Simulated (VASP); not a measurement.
These are PBE GGA, VASP's PBE PAW potentials (set 64) (plane waves; VASP) values and carry that method's errors.

Input for VASP

**INCAR**
```
! general
SYSTEM  = Pt3Ti(100) slab
PREC    = Normal
ENCUT   = 400
LREAL   = .False.   ! projection in real space or not
LASPH   = .True.

! electronic loop
EDIFF   = 1E-6
NELM    = 100   ! most electronic steps
NELMIN  = 4
ALGO    = Normal   ! blocked Davidson
LMAXMIX = 6   ! l cut-off of mixed one-centre charges

! smearing
ISMEAR  = 1   ! Methfessel-Paxton
SIGMA   = 0.1   ! width (eV)

! functional
GGA     = PE   ! PBE

! output
LWAVE   = .False.
LCHARG  = .False.
LORBIT  = 11
LVHAR   = .True.

! other
LDIPOL  = .True.
IDIPOL  = 3
DIPOL   = 0.5 0.5 0.5
```

### KPOINTS
```
Automatic mesh
0
Gamma
7 7 1
0 0 0
```

### POSCAR
```
Pt3Ti(100) slab
3.9463690
  1.0000000082   0.0000000000   0.0000000000
  0.0000000000   1.0000000082   0.0000000000
  0.0000000000   0.0000000000   6.8265306683
Ti Pt
3 9
direct
  0.0000000000   0.0000000000   0.3190429427
  0.0000000000   0.0000000000   0.4658004338
  0.0000000000   0.0000000000   0.6156606121
  0.5000000000   0.5000000000   0.3176960863
  0.0000000000   0.5000000000   0.3892440491
  0.5000000000   0.0000000000   0.3892440491
  0.5000000000   0.5000000000   0.4629003178
  0.0000000000   0.5000000000   0.5357320400
  0.5000000000   1.0000000000   0.5357320400
  0.5000000000   0.5000000000   0.6092325915
  0.0000000000   0.5000000000   0.6798574188
  0.5000000000   0.0000000000   0.6798574188
```

POTCAR, in this order: Ti_sv Pt (PBE.64 set). Program: vasp_std. Read from the step before: WAVECAR.

The resulting files:

### OSZICAR
```
       N       E                     dE             d eps       ncg     rms          rms(c)
DAV:   1    -0.845335232186E+02   -0.84534E+02   -0.45441E-03  2568   0.351E-01    0.341E-01
DAV:   2    -0.848354198243E+02   -0.30190E+00   -0.79764E-01  2608   0.530E+00    0.345E+00
DAV:   3    -0.845298009818E+02    0.30562E+00   -0.54755E-01  2744   0.496E+00    0.254E-01
DAV:   4    -0.845315641865E+02   -0.17632E-02   -0.20243E-02  2002   0.488E-01    0.113E-01
DAV:   5    -0.845316360491E+02   -0.71863E-04   -0.13867E-03  2104   0.143E-01    0.726E-02
DAV:   6    -0.845315538551E+02    0.82194E-04   -0.23247E-04  2205   0.791E-02    0.183E-02
DAV:   7    -0.845315516649E+02    0.21902E-05   -0.59011E-05  2184   0.425E-02    0.125E-02
DAV:   8    -0.845315508591E+02    0.80579E-06   -0.12567E-05  1949   0.188E-02    0.755E-03
DAV:   9    -0.845315509789E+02   -0.11979E-06   -0.75639E-07  1120   0.488E-03
   1 F= -.84531551E+02 E0= -.84531003E+02  d E =-.164530E-02
```

### OUTCAR
```
------------------------ aborting loop because EDIFF is reached ----------------------------------------
  FORCE on cell =-STRESS in cart. coord.  units (eV):
  Direction    XX          YY          ZZ          XY          YZ          ZX
  --------------------------------------------------------------------------------------
  Total       -4.7935248     -4.7935248     -0.7181988      0.0000000      0.0000000     -0.0000000
  in kB      -18.3051138    -18.3051138     -2.7425980      0.0000000      0.0000000     -0.0000000
  external PRESSURE =     -13.1176085 kB  Pullay stress =       0.0000000 kB
  volume of cell :      419.56
      direct lattice vectors                 reciprocal lattice vectors
     3.946369032  0.000000000  0.000000000     0.253397488  0.000000000  0.000000000
     0.000000000  3.946369032  0.000000000     0.000000000  0.253397488  0.000000000
     0.000000000  0.000000000 26.940009007     0.000000000  0.000000000  0.037119512
 POSITION                                       TOTAL-FORCE (eV/Angst)
 -----------------------------------------------------------------------------------
      0.00000      0.00000      8.59502         0.000000      0.000000      0.001874
      0.00000      0.00000     12.54867        -0.000000      0.000000     -0.006105
      0.00000      0.00000     16.58590         0.000000      0.000000     -0.009327
      1.97318      1.97318      8.55874         0.000000      0.000000      0.014063
      0.00000      1.97318     10.48624         0.000000     -0.000000      0.011527
      1.97318      0.00000     10.48624         0.000000      0.000000      0.011527
      1.97318      1.97318     12.47054         0.000000      0.000000      0.020926
      0.00000      1.97318     14.43263        -0.000000     -0.000000     -0.001642
      1.97318      0.00000     14.43263        -0.000000     -0.000000     -0.001642
      1.97318      1.97318     16.41273         0.000000     -0.000000     -0.017714
      0.00000      1.97318     18.31536         0.000000      0.000000     -0.011744
      1.97318      0.00000     18.31536         0.000000      0.000000     -0.011744
 -----------------------------------------------------------------------------------
    total drift:                               -0.000000     -0.000000      0.004844
  FREE ENERGIE OF THE ION-ELECTRON SYSTEM (eV)
  ---------------------------------------------------
  free  energy   TOTEN  =       -84.5315509789 eV

  energy  without entropy=      -84.5299056750  energy(sigma->0) =      -84.53100254

 total charge

# of ion       s       p       d       tot
------------------------------------------
    1        2.200   6.094   1.768  10.063
    2        2.204   6.147   1.770  10.122
    3        2.211   6.155   1.797  10.163
    4        0.708   0.441   8.072   9.222
    5        0.686   0.627   8.047   9.360
    6        0.686   0.627   8.047   9.360
    7        0.683   0.628   8.052   9.363
    8        0.679   0.622   8.047   9.348
    9        0.679   0.622   8.047   9.348
   10        0.682   0.626   8.065   9.374
   11        0.690   0.443   8.081   9.213
   12        0.690   0.443   8.081   9.213
--------------------------------------------------
tot         12.801  23.476  77.871 114.148
```
(Selected blocks of OUTCAR.)

The cell is a thin slab with vacuum, built from Pt3Ti (L1_2): (100) face.
